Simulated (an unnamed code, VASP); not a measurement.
# Cross-check of Ga2AsP between VASP and the unnamed code, part 2 of 2

Wanted: the spread between two codes on one cell, functional and k mesh. Of the first pair: The structure shown is the start of the unnamed-code relaxation below; VASP solves that cell, so the two are compared at the walk's first step.

VASP 6.6.1 and the unnamed code.

So far: Set-up; the unnamed code: relaxation, LDA.

**3. VASP: single point, LDA, start cell, pair 1**

Level of this step: LDA; plane waves and PAW (Ga_d, As, P) (VASP).

The same cell, functional (in two slightly different forms), mesh and smearing now go to VASP, with its own data sets.

Lines of VASP's logs that name or quote its potential files are left out.

Input file INCAR:

```
SYSTEM = Ga2AsP
PREC = Accurate
ENCUT = 400
EDIFF = 1E-06
NELM = 120
ISMEAR = -1
SIGMA = 0.02
LREAL = .FALSE.
ALGO = Normal
GGA = PW92
NBANDS = 89
LORBIT = 11
LWAVE = .FALSE.
LCHARG = .FALSE.
ISIF = 2
LASPH = .TRUE.
GGA_COMPAT = .FALSE.
EFERMI = MIDGAP
KPAR = 4
```

Input file POSCAR:

```
Ga2AsP
1.0
    3.9618490000      0.0000000000      0.0000000000
    0.0000000000      3.9618490000      0.0000000000
    0.0000000000      0.0000000000     21.9848800000
Ga As P
8 4 4
Direct
    0.9999998738      0.9999998738      0.0000000000
    0.4999998738      0.4999998738      0.1298524258
    0.9999998738      0.9999998738      0.2597048517
    0.4999998738      0.4999998738      0.3895572776
    0.9999998738      0.9999998738      0.5194097034
    0.4999998738      0.4999998738      0.6395572776
    0.9999998738      0.9999998738      0.7597048517
    0.4999998738      0.4999998738      0.8798524258
    0.4999998738      0.9999998738      0.0649262129
    0.9999998738      0.4999998738      0.1947786388
    0.4999998738      0.9999998738      0.3246310646
    0.9999998738      0.4999998738      0.4544834905
    0.4999998738      0.9999998738      0.5794834905
    0.9999998738      0.4999998738      0.6996310646
    0.4999998738      0.9999998738      0.8197786388
    0.9999998738      0.4999998738      0.9399262129
```

Input file KPOINTS:

```
Automatic mesh
0
Gamma
6 6 2
0 0 0
```

PAW data sets: Ga_d, As and P (LDA family, release 64).

The run is started by

```console
mpirun -np 4 vasp_std
```

Numbers of over 12 decimals in the logs are rounded to 6 here.

What it wrote:

```text
[banner, memory and clock lines left out]
running    4 mpi-ranks, on    1 nodes
 distrk:  each k-point on    1 cores,    4 groups
 distr:  one band on    1 cores,    1 groups

 POSCAR found type information on POSCAR GaAsP
 POSCAR found :  3 types and      16 ions
|                                                                             |
|               ----> ADVICE to this user running VASP <----                  |
|                                                                             |
|     You enforced a specific xc type in the INCAR file but a different       |
|     [... a line on the potential file left out ...]
|     I HOPE YOU KNOW WHAT YOU ARE DOING!                                     |
|                                                                             |

 LDA part: xc-table for (Slater(with rela. corr.)+PW92), standard interpolation
 POSCAR, INCAR and KPOINTS ok, starting setup
 FFT: planning ... GRIDC
 FFT: planning ... GRID_SOFT
 FFT: planning ... GRID
 WAVECAR not read
 entering main loop
       N       E                     dE             d eps       ncg     rms          rms(c)
DAV:   1     0.138198836560E+04    0.13820E+04   -0.53142E+04  3930   0.201E+03
DAV:   2     0.202547968131E+03   -0.11794E+04   -0.11276E+04  3784   0.590E+02
DAV:   3    -0.578689048567E+02   -0.26042E+03   -0.24451E+03  4341   0.189E+02
DAV:   4    -0.808529298271E+02   -0.22984E+02   -0.22593E+02  4206   0.551E+01
DAV:   5    -0.821793636415E+02   -0.13264E+01   -0.13192E+01  5022   0.139E+01    0.105E+01
DAV:   6    -0.803875226361E+02    0.17918E+01   -0.31551E+00  5101   0.132E+01    0.603E+00
DAV:   7    -0.800635316826E+02    0.32399E+00   -0.16886E+00  4164   0.392E+00    0.162E+00
DAV:   8    -0.800432226481E+02    0.20309E-01   -0.29619E-01  4260   0.429E+00    0.375E-01
DAV:   9    -0.800430129800E+02    0.20967E-03   -0.43643E-02  4572   0.240E+00    0.159E-01
DAV:  10    -0.800433958364E+02   -0.38286E-03   -0.86417E-03  4540   0.114E+00    0.850E-02
DAV:  11    -0.800436242409E+02   -0.22840E-03   -0.23946E-03  4576   0.296E-01    0.532E-02
DAV:  12    -0.800436637070E+02   -0.39466E-04   -0.25796E-04  4366   0.236E-01    0.124E-02
DAV:  13    -0.800436643787E+02   -0.67176E-06   -0.66281E-05  4464   0.133E-01    0.737E-03
DAV:  14    -0.800436682906E+02   -0.39118E-05   -0.41801E-05  5323   0.308E-02    0.538E-03
DAV:  15    -0.800436688560E+02   -0.56544E-06   -0.46417E-06  3008   0.358E-02
   1 F= -.80043669E+02 E0= -.80043669E+02  d E =-.417410E-10
```

Parts of OUTCAR (step 3):

```text
ion  position               nearest neighbor table
   1  1.000  1.000  0.000-  16 2.38  16 2.38   9 2.44   9 2.44
   2  0.500  0.500  0.130-   9 2.44   9 2.44  10 2.44  10 2.44
   3  1.000  1.000  0.260-  10 2.44  11 2.44  10 2.44  11 2.44
   4  0.500  0.500  0.390-  12 2.44  12 2.44  11 2.44  11 2.44
   5  1.000  1.000  0.519-  13 2.38  13 2.38  12 2.44  12 2.44
   6  0.500  0.500  0.640-  14 2.38  14 2.38  13 2.38  13 2.38
   7  1.000  1.000  0.760-  14 2.38  15 2.38  14 2.38  15 2.38
   8  0.500  0.500  0.880-  15 2.38  15 2.38  16 2.38  16 2.38
   9  0.500  1.000  0.065-   1 2.44   1 2.44   2 2.44   2 2.44
  10  1.000  0.500  0.195-   3 2.44   3 2.44   2 2.44   2 2.44
  11  0.500  1.000  0.325-   3 2.44   3 2.44   4 2.44   4 2.44
  12  1.000  0.500  0.454-   5 2.44   5 2.44   4 2.44   4 2.44
  13  0.500  1.000  0.579-   6 2.38   6 2.38   5 2.38   5 2.38
  14  1.000  0.500  0.700-   6 2.38   6 2.38   7 2.38   7 2.38
  15  0.500  1.000  0.820-   8 2.38   8 2.38   7 2.38   7 2.38
  16  1.000  0.500  0.940-   8 2.38   8 2.38   1 2.38   1 2.38

  LATTYP: Found a simple tetragonal cell.
 ALAT       =     3.9618490000
 C/A-ratio  =     5.5491463708

 Subroutine GETGRP returns: Found  8 space group operations
 (whereof  4 operations were pure point group operations)

The static configuration has the point symmetry C_2v.
 The point group associated with its full space group is D_2d.

 Found     20 irreducible k-points:

   k-points           NKPTS =     20   k-points in BZ     NKDIM =     20   number of bands    NBANDS=     89

   dimension x,y,z NGX =    28 NGY =   28 NGZ =  144
   dimension x,y,z NGXF=    56 NGYF=   56 NGZF=  288

   ENCUT  =  400.0 eV  29.40 Ry    5.42 a.u.   6.46  6.46 35.85*2*pi/ulx,y,z

   NELECT =     144.0000    total number of electrons

 k-points in reciprocal lattice and weights: Automatic mesh
   0.00000000  0.00000000  0.00000000       0.014
   0.16666667  0.00000000  0.00000000       0.056
   0.33333333  0.00000000  0.00000000       0.056
   0.50000000  0.00000000  0.00000000       0.028
   0.16666667  0.16666667  0.00000000       0.056
   0.33333333  0.16666667  0.00000000       0.111
   0.50000000  0.16666667  0.00000000       0.056
   0.33333333  0.33333333  0.00000000       0.056
   0.50000000  0.33333333  0.00000000       0.056
[...]
0.50000000  0.33333333  0.50000000       0.056
   0.50000000  0.50000000  0.50000000       0.014

 average (electrostatic) potential at core
       1 -67.1397       2 -67.1018       3 -67.1011       4 -67.1018       5 -67.1397
       6 -67.1764       7 -67.1758       8 -67.1764       9 -53.3476      10 -53.3574
      11 -53.3574      12 -53.3475      13 -85.2591      14 -85.2461      15 -85.2461
      16 -85.2591

 E-fermi :   4.5337

 k-point     1 :       0.0000    0.0000    0.0000
  band No.  band energies     occupation
    ...
     68       3.4271      2.00000
     69       3.4271      2.00000
     70       4.1077      2.00000
     71       4.1077      2.00000
     72       4.1220      2.00000
     73       4.9455      0.00000
     74       5.1680      0.00000
     75       5.1963      0.00000
     76       5.4641      0.00000
     77       5.6593      0.00000
    ...

 k-point     2 :       0.1667    0.0000    0.0000
  band No.  band energies     occupation
    ...
     68       3.4379      2.00000
     69       3.4387      2.00000
     70       3.6070      2.00000
     71       3.6147      2.00000
     72       4.0061      2.00000
     73       5.5206      0.00000
     74       5.8460      0.00000
     75       5.9557      0.00000
     76       5.9968      0.00000
     77       6.0844      0.00000
    ...

 k-point     3 :       0.3333    0.0000    0.0000
  band No.  band energies     occupation
    ...
     68       3.0039      2.00000
     69       3.0064      2.00000
     70       3.1090      2.00000
     71       3.3637      2.00000
     72       3.6669      2.00000
     73       5.6487      0.00000
     74       5.6691      0.00000
     75       5.8612      0.00000
     76       5.8724      0.00000
     77       6.0529      0.00000
    ...

  Total       -7.1652457     -7.1652457     -4.7653618      0.0000000      0.0000000      0.0000000
  in kB      -33.2676199    -33.2676199    -22.1251653      0.0000000      0.0000000      0.0000000
  external PRESSURE =     -29.5534683 kB  Pullay stress =       0.0000000 kB

  energy-cutoff  :      400.00
  volume of cell :      345.08
      direct lattice vectors                 reciprocal lattice vectors
     3.961849000  0.000000000  0.000000000     0.252407399  0.000000000  0.000000000
     0.000000000  3.961849000  0.000000000     0.000000000  0.252407399  0.000000000
     0.000000000  0.000000000 21.984880000     0.000000000  0.000000000  0.045485807

 POSITION                                       TOTAL-FORCE (eV/Angst)
 -----------------------------------------------------------------------------------
      3.96185      3.96185      0.00000         0.000000      0.000000      0.036910
      1.98092      1.98092      2.85479         0.000000      0.000000     -0.016085
      3.96185      3.96185      5.70958         0.000000      0.000000     -0.000000
      1.98092      1.98092      8.56437         0.000000      0.000000      0.016085
      3.96185      3.96185     11.41916         0.000000      0.000000     -0.036910
      1.98092      1.98092     14.06059         0.000000      0.000000      0.015296
      3.96185      3.96185     16.70202         0.000000      0.000000     -0.000000
      1.98092      1.98092     19.34345         0.000000      0.000000     -0.015296
      1.98092      3.96185      1.42739         0.000000      0.000000      0.010564
      3.96185      1.98092      4.28219         0.000000      0.000000     -0.001141
      1.98092      3.96185      7.13697         0.000000      0.000000      0.001141
      3.96185      1.98092      9.99177         0.000000      0.000000     -0.010564
      1.98092      3.96185     12.73988         0.000000      0.000000     -0.006446
      3.96185      1.98092     15.38130         0.000000      0.000000      0.000034
      1.98092      3.96185     18.02274         0.000000      0.000000     -0.000034
      3.96185      1.98092     20.66416         0.000000      0.000000      0.006446
 -----------------------------------------------------------------------------------
    total drift:                                0.002061      0.002061     -0.000151

  FREE ENERGIE OF THE ION-ELECTRON SYSTEM (eV)
  ---------------------------------------------------
  free  energy   TOTEN  =       -80.0436688560 eV

  energy  without entropy=      -80.0436688560  energy(sigma->0) =      -80.04366886

 total charge
# of ion       s       p       d       tot
------------------------------------------
    1        0.884   0.823  10.000  11.707
    2        0.893   0.815   9.995  11.703
    3        0.894   0.815   9.995  11.703
    4        0.893   0.815   9.995  11.703
    5        0.884   0.823  10.000  11.707
    6        0.875   0.830  10.005  11.710
    7        0.875   0.830  10.005  11.710
    8        0.875   0.830  10.005  11.710
    9        1.216   1.604   0.031   2.851
   10        1.217   1.601   0.032   2.850
   11        1.217   1.601   0.032   2.850
   12        1.216   1.604   0.031   2.851
   13        1.028   1.494   0.000   2.522
   14        1.027   1.496   0.000   2.524
   15        1.027   1.496   0.000   2.524
   16        1.028   1.494   0.000   2.522
--------------------------------------------------
tot         16.050  18.971  80.125 115.146

[... 3 further parts left out ...]
```

The run ends at a pressure of -2.96 GPa, with forces up to 0.037 eV/Å.

**4. Comparison**

Known differences besides the potentials themselves: the data sets hold 184 valence electrons in the unnamed code (on its default PAW (the set named soft_2) files) and 144 in VASP; the cutoff is 420 eV in the unnamed code and 400 eV in VASP; VASP's log shows a relativistic correction to its local exchange, the unnamed code's none. Total energies have different zeros and are not compared.

The largest component of a force difference here is 17 meV/Å.

**5. The unnamed code: relaxation, LDA**

This run makes the geometry at which the two programs are then compared. The cell compared in this pair holds 338.59 Å³, against 345.08 Å³ for the pair before.

The structure compared here is the end of the unnamed-code relaxation.

This is the run of step 2 again, met here at its other cell.

**6. VASP: single point, LDA, cell relaxed in part, pair 2**

The same cell, functional (in two slightly different forms), mesh and smearing now go to VASP, with its own data sets.

INCAR, as its differences from that of step 3:

```diff
@@ -2,3 +2,3 @@
 PREC = Accurate
-ENCUT = 400
+ENCUT = 500
 EDIFF = 1E-06
```

Input file POSCAR:

```
Ga2AsP
1.0
    3.9618485843      0.0000000000      0.0000000000
    0.0000000000      3.9618485843      0.0000000000
    0.0000000000      0.0000000000     21.5713708988
Ga As P
8 4 4
Direct
    0.0000000000      0.0000000000      0.0004251418
    0.5000000000      0.5000000000      0.1299916626
    0.0000000000      0.0000000000      0.2597048516
    0.5000000000      0.5000000000      0.3894180406
    0.0000000000      0.0000000000      0.5189845615
    0.5000000000      0.5000000000      0.6394254142
    0.0000000000      0.0000000000      0.7597048516
    0.5000000000      0.5000000000      0.8799842890
    0.5000000000      0.0000000000      0.0652367910
    0.0000000000      0.5000000000      0.1948524181
    0.5000000000      0.0000000000      0.3245572852
    0.0000000000      0.5000000000      0.4541729123
    0.5000000000      0.0000000000      0.5791921342
    0.0000000000      0.5000000000      0.6995576040
    0.5000000000      0.0000000000      0.8198520992
    0.0000000000      0.5000000000      0.9402175690
```

KPOINTS is that of step 3.

The run is started by

```console
mpirun -np 4 vasp_std
```

What it wrote:

```text
[banner, memory and clock lines left out]
running    4 mpi-ranks, on    1 nodes
[...]
[... a notice as in an earlier step ...]

 LDA part: xc-table for (Slater(with rela. corr.)+PW92), standard interpolation
 POSCAR, INCAR and KPOINTS ok, starting setup
[...]
entering main loop
       N       E                     dE             d eps       ncg     rms          rms(c)
DAV:   1     0.153278557690E+04    0.15328E+04   -0.59855E+04  4080   0.232E+03
DAV:   2     0.262361378746E+03   -0.12704E+04   -0.12117E+04  3640   0.687E+02
DAV:   3    -0.527797172753E+02   -0.31514E+03   -0.29657E+03  4404   0.216E+02
DAV:   4    -0.805095869350E+02   -0.27730E+02   -0.27234E+02  4132   0.622E+01
[...]
DAV:  13    -0.800857617494E+02   -0.48896E-05   -0.86077E-05  4515   0.124E-01    0.940E-03
DAV:  14    -0.800857659053E+02   -0.41560E-05   -0.42350E-05  4560   0.295E-02    0.774E-03
DAV:  15    -0.800857660389E+02   -0.13355E-06   -0.21034E-06  2894   0.372E-02
   1 F= -.80085766E+02 E0= -.80085766E+02  d E =-.309723E-10
```

OUTCAR, selected parts (step 6):

```text
  Total       -4.5385660     -4.5385660      0.3864495      0.0000000      0.0000000      0.0000000
  in kB      -21.4761162    -21.4761162      1.8286470      0.0000000      0.0000000      0.0000000
  external PRESSURE =     -13.7078618 kB  Pullay stress =       0.0000000 kB

 POSITION                                       TOTAL-FORCE (eV/Angst)
 -----------------------------------------------------------------------------------
      0.00000      0.00000      0.00917         0.000000      0.000000     -0.017062
      1.98092      1.98092      2.80410         0.000000      0.000000     -0.000930
      0.00000      0.00000      5.60219         0.000000      0.000000     -0.000000
      1.98092      1.98092      8.40028         0.000000      0.000000      0.000930
      0.00000      0.00000     11.19521         0.000000      0.000000      0.017062
      1.98092      1.98092     13.79328         0.000000      0.000000      0.000955
      0.00000      0.00000     16.38788         0.000000      0.000000     -0.000000
      1.98092      1.98092     18.98247         0.000000      0.000000     -0.000955
      1.98092      0.00000      1.40725         0.000000      0.000000      0.000662
      0.00000      1.98092      4.20323         0.000000      0.000000     -0.000644
      1.98092      0.00000      7.00115         0.000000      0.000000      0.000644
      0.00000      1.98092      9.79713         0.000000      0.000000     -0.000662
      1.98092      0.00000     12.49397         0.000000      0.000000     -0.000551
      0.00000      1.98092     15.09042         0.000000      0.000000     -0.000036
      1.98092      0.00000     17.68533         0.000000      0.000000      0.000036
      0.00000      1.98092     20.28178         0.000000      0.000000      0.000551
 -----------------------------------------------------------------------------------
    total drift:                                0.000000      0.000000     -0.000082

  FREE ENERGIE OF THE ION-ELECTRON SYSTEM (eV)
  ---------------------------------------------------
  free  energy   TOTEN  =       -80.0857660389 eV

  energy  without entropy=      -80.0857660389  energy(sigma->0) =      -80.08576604

[... 1 part as in an earlier step ...]

[... 2 further parts left out ...]
[key lines of the parts left out:]
E-fermi :   4.7965
```

The run ends at a pressure of -1.37 GPa, with forces up to 0.017 eV/Å.

**7. Differences**

What differs besides the data sets and the points named for the pairs above, as far as they apply: the data sets hold 184 valence electrons in the unnamed code (on its default PAW (the set named soft_2) files) and 144 in VASP; the cutoff is 420 eV in the unnamed code and 500 eV in VASP; the unnamed code's pressure holds a Pulay correction, VASP's none. Total energies have different zeros and are not compared.

The two programs side by side:

| quantity | unnamed code | VASP | difference |
| --- | --- | --- | --- |
| pressure (GPa) | -1.55 | -1.37 | -0.18 |
| gap on the k mesh (eV) | 0.831 | 0.837 | -0.006 |

The largest component of a force difference here is 19 meV/Å. A gap on the mesh is an upper bound, since the band edges may lie between its points.

**8. Results**

| Property | Result |
| --- | --- |
| r.m.s. force difference (single point, LDA, start cell, pair 1) | 3.5 meV/Å |
| difference in gap on the k mesh (single point, LDA, cell relaxed in part, pair 2) | -0.0059 eV |

What this shows: The r.m.s. force difference is 3.5 meV/Å (single point, LDA, start cell, pair 1), within the 12 meV/Å picked in this series as the mark of a large difference. The data sets hold unlike numbers of valence electrons (184 in the unnamed code and 144 in VASP), so part of the differences may come from the potentials. How closely two codes agree says nothing of how well the functional describes the real material.

[Lines on the potential files, build, host, timing and source positions are cut from VASP's logs without a mark.]

[Logs are printed without paths, hosts, clocks, repeated set-up lines and the standing remarks that a program may print on its own settings, such as how far it seeks lower states.]

[Hosts, paths, dates, database ids (printed as entryN), source tags and the programs' standing remarks are cut or masked in the printed files.]

[VASP runs that did not converge can be left out without a line of their own.]
